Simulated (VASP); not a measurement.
Data:

```yaml
crystal:
  lattice:
    - [1.35371, -2.37224, 0.00000]
    - [1.40143, 2.39979, 0.00000]
    - [0.00000, 0.00000, 4.34116]
  atoms:
    - { symbol: Os, position: [0.33333, 0.66667, 0.25000] }
    - { symbol: Os, position: [0.66667, 0.33333, 0.75000] }
```

Level of theory: PBE GGA, VASP's PBE PAW potentials (set 64) (plane waves; VASP). Numerical set-up: 480 eV cut-off, 14×14×8 Γ-centred mesh, first-order Methfessel-Paxton smearing of 0.10 eV, potentials Os.

Unless said otherwise, spin-orbit coupling is left out, though it shifts the bands of the heavy elements here.

### Question
Estimate the energy per atom (σ→0), largest force, band gap (on the k-mesh) with the smallest direct gap where there is one.

### Answer

* **band gap (on the k-mesh)**: none (metal, semimetal or under 0.01 eV)
* **energy per atom (σ→0)**: -11.242 eV/atom
* **largest force**: 0.088 eV/Å

The compound is Os in the hcp structure. This cell was strained or had an atom moved on purpose.
